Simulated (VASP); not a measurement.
All values below come from PBE GGA, VASP's PBE PAW potentials (set 64) (plane waves; VASP).

VASP ran on this input.

File POSCAR:
```
Te2Au
1.0
  2.1455141850   3.6362193743   0.0270785305
  2.1455141850  -3.6362193743  -0.0270785305
  0.0000000000  -0.0408884282  -5.1636603070
Te Au
2 1
direct
  0.3151401058   0.6848598942   0.7112078001
  0.6848598942   0.3151401058   0.2887921999
  0.0000000000   0.0000000000   0.0000000000
```

### INCAR
```
! general
SYSTEM   =  Te2Au
PREC     =  Accurate
ENCUT    =  400
LREAL    =  .FALSE.
LASPH    =  .TRUE.

! electronic loop
EDIFF    =  1E-6
NELM     =  100
ALGO     =  Normal
LMAXMIX  =  6

! smearing
ISMEAR   =  1
SIGMA    =  0.1

! functional
GGA      =  PE

! ions
IBRION   =  2
NSW      =  60
ISIF     =  3
EDIFFG   =  -0.02

! output
LWAVE    =  .FALSE.
LCHARG   =  .FALSE.
```

KPOINTS:
```
K-points
0
gamma
 8 8 6
```

POTCAR, in this order: Te Au (PBE.64 set). Program: vasp_std.

The run wrote:

OSZICAR:
```
       N       E                     dE             d eps       ncg     rms          rms(c)
DAV:   1     0.979161173639E+02    0.97916E+02   -0.82434E+03  3500   0.102E+03
DAV:   2    -0.665200818174E+01   -0.10457E+03   -0.10266E+03  4358   0.199E+02
DAV:   3    -0.102230735221E+02   -0.35711E+01   -0.35496E+01  4134   0.402E+01
DAV:   4    -0.102719156224E+02   -0.48842E-01   -0.48834E-01  4764   0.493E+00
DAV:   5    -0.102722810321E+02   -0.36541E-03   -0.36541E-03  4218   0.343E-01    0.127E+01
DAV:   6    -0.977912886531E+01    0.49315E+00   -0.39236E+00  3469   0.207E+01    0.963E+00
DAV:   7    -0.973333567466E+01    0.45793E-01   -0.34308E-01  3448   0.646E+00    0.429E+00
DAV:   8    -0.972947333806E+01    0.38623E-02   -0.48689E-02  3525   0.151E+00    0.108E+00
DAV:   9    -0.972725171381E+01    0.22216E-02   -0.11535E-02  3777   0.118E+00    0.361E-01
DAV:  10    -0.972727416022E+01   -0.22446E-04   -0.91223E-04  3896   0.205E-01    0.109E-01
DAV:  11    -0.972726779922E+01    0.63610E-05   -0.66769E-05  4085   0.724E-02    0.343E-02
DAV:  12    -0.972726869085E+01   -0.89163E-06   -0.27738E-05  3763   0.512E-02    0.184E-02
DAV:  13    -0.972726850959E+01    0.18125E-06   -0.28018E-06  3452   0.142E-02
   1 F= -.97272685E+01 E0= -.97277494E+01  d E =-.972727E+01
       N       E                     dE             d eps       ncg     rms          rms(c)
DAV:   1    -0.973469100025E+01   -0.74223E-02   -0.18617E-01  3497   0.367E+00    0.557E-01
DAV:   2    -0.972910504956E+01    0.55860E-02   -0.21257E-02  3560   0.170E+00    0.246E-01
DAV:   3    -0.972858264211E+01    0.52241E-03   -0.11814E-03  3777   0.294E-01    0.151E-01
DAV:   4    -0.972835466461E+01    0.22798E-03   -0.51660E-04  3658   0.143E-01    0.589E-02
DAV:   5    -0.972833645481E+01    0.18210E-04   -0.78881E-05  4204   0.710E-02    0.696E-02
DAV:   6    -0.972833837838E+01   -0.19236E-05   -0.94440E-06  3637   0.298E-02    0.322E-02
DAV:   7    -0.972833669862E+01    0.16798E-05   -0.62075E-06  3462   0.275E-02    0.661E-03
DAV:   8    -0.972833686112E+01   -0.16250E-06   -0.89899E-07  1752   0.659E-03
   2 F= -.97283369E+01 E0= -.97288356E+01  d E =-.106835E-02
       N       E                     dE             d eps       ncg     rms          rms(c)
DAV:   1    -0.972925776276E+01   -0.92106E-03   -0.25439E-02  3497   0.136E+00    0.205E-01
DAV:   2    -0.972849668238E+01    0.76108E-03   -0.29371E-03  3560   0.630E-01    0.901E-02
DAV:   3    -0.972842359420E+01    0.73088E-04   -0.16226E-04  3770   0.110E-01    0.551E-02
DAV:   4    -0.972839115365E+01    0.32441E-04   -0.71684E-05  3651   0.534E-02    0.213E-02
DAV:   5    -0.972838803018E+01    0.31235E-05   -0.10672E-05  4148   0.263E-02    0.255E-02
DAV:   6    -0.972838817161E+01   -0.14143E-06   -0.12097E-06  1803   0.110E-02
   3 F= -.97283882E+01 E0= -.97288834E+01  d E =-.111966E-02
       N       E                     dE             d eps       ncg     rms          rms(c)
DAV:   1    -0.973101161034E+01   -0.26236E-02   -0.12289E-01  3546   0.269E+00    0.276E-01
DAV:   2    -0.972959149523E+01    0.14201E-02   -0.35831E-03  3910   0.646E-01    0.131E-01
DAV:   3    -0.972925527867E+01    0.33622E-03   -0.38163E-04  4029   0.169E-01    0.693E-02
DAV:   4    -0.972916424910E+01    0.91030E-04   -0.20299E-04  3861   0.113E-01    0.263E-02
DAV:   5    -0.972916467836E+01   -0.42926E-06   -0.10963E-05  3819   0.266E-02    0.256E-02
DAV:   6    -0.972916528572E+01   -0.60736E-06   -0.14870E-06  1879   0.113E-02
   4 F= -.97291653E+01 E0= -.97296061E+01  d E =-.777114E-03
       N       E                     dE             d eps       ncg     rms          rms(c)
DAV:   1    -0.973020749827E+01   -0.10428E-02   -0.56703E-02  3546   0.183E+00    0.189E-01
DAV:   2    -0.972954734007E+01    0.66016E-03   -0.16742E-03  3910   0.443E-01    0.891E-02
DAV:   3    -0.972939346735E+01    0.15387E-03   -0.17663E-04  4043   0.116E-01    0.474E-02
DAV:   4    -0.972935161753E+01    0.41850E-04   -0.94313E-05  3826   0.767E-02    0.179E-02
DAV:   5    -0.972935190632E+01   -0.28879E-06   -0.51715E-06  3707   0.183E-02
   5 F= -.97293519E+01 E0= -.97297430E+01  d E =-.963735E-03
       N       E                     dE             d eps       ncg     rms          rms(c)
DAV:   1    -0.972938070662E+01   -0.29089E-04   -0.16091E-03  3567   0.309E-01    0.325E-02
DAV:   2    -0.972936166294E+01    0.19044E-04   -0.51270E-05  3889   0.789E-02    0.156E-02
DAV:   3    -0.972935777534E+01    0.38876E-05   -0.49504E-06  3980   0.195E-02    0.803E-03
DAV:   4    -0.972935680891E+01    0.96643E-06   -0.25671E-06  2504   0.128E-02
   6 F= -.97293568E+01 E0= -.97297389E+01  d E =-.968637E-03
       N       E                     dE             d eps       ncg     rms          rms(c)
DAV:   1    -0.973024403872E+01   -0.88626E-03   -0.35897E-02  3546   0.142E+00    0.167E-01
DAV:   2    -0.972973245098E+01    0.51159E-03   -0.13346E-03  3938   0.364E-01    0.673E-02
DAV:   3    -0.972960124118E+01    0.13121E-03   -0.16899E-04  4029   0.102E-01    0.315E-02
DAV:   4    -0.972957145082E+01    0.29790E-04   -0.83035E-05  3854   0.635E-02    0.170E-02
DAV:   5    -0.972957183172E+01   -0.38090E-06   -0.41086E-06  3665   0.148E-02
   7 F= -.97295718E+01 E0= -.97299374E+01  d E =-.215023E-03
```

OUTCAR:
```
------------------------ aborting loop because EDIFF is reached ----------------------------------------
  FORCE on cell =-STRESS in cart. coord.  units (eV):
  Direction    XX          YY          ZZ          XY          YZ          ZX
  --------------------------------------------------------------------------------------
  Total       -0.0155504      0.0176847      0.0246809      0.0000000      0.0137644      0.0000000
  in kB       -0.3084977      0.3508389      0.4896346      0.0000000      0.2730670      0.0000000
  external PRESSURE =       0.1773253 kB  Pullay stress =       0.0000000 kB
  volume of cell :       80.76
      direct lattice vectors                 reciprocal lattice vectors
     2.128460734  3.657290576 -0.001186149     0.234911545  0.136713221 -0.000020388
     2.128460734 -3.657290576  0.001186149     0.234911545 -0.136713221  0.000020388
     0.000000000 -0.000773576 -5.187343154     0.000000000 -0.000062522 -0.192776904
 POSITION                                       TOTAL-FORCE (eV/Angst)
 -----------------------------------------------------------------------------------
      2.12846     -1.35199     -3.68479         0.000000     -0.002972      0.011005
      2.12846      1.35122     -1.50255         0.000000      0.002972     -0.011005
      0.00000     -0.00000     -0.00000         0.000000      0.000000      0.000000
 -----------------------------------------------------------------------------------
    total drift:                                0.000000     -0.000000      0.000000
  FREE ENERGIE OF THE ION-ELECTRON SYSTEM (eV)
  ---------------------------------------------------
  free  energy   TOTEN  =        -9.7295718317 eV

  energy  without entropy=       -9.7306686049  energy(sigma->0) =       -9.72993742

 reached required accuracy - stopping structural energy minimisation
```
(Selected blocks of OUTCAR.)

**CONTCAR**
```
Te2Au
   1.00000000000000
     2.1284607344403321    3.6572905760889647   -0.0011861486451968
     2.1284607344403321   -3.6572905760889647    0.0011861486451968
     0.0000000000000000   -0.0007735760746071   -5.1873431535553882
  Te              Au
     2     1
Direct
     0.3152396077935765    0.6847603922064235    0.7104269138709530
     0.6847603922064235    0.3152396077935765    0.2895730861290471
     0.0000000000000000    0.0000000000000000    0.0000000000000000
```

The compound is Te2Au in the sg12 structure. This run relaxes it. Symmetry was kept, so distortions that lower it aren't found. The start is the result of an earlier pass. The electron count is odd and the run is not spin-polarised, which forces a metal.
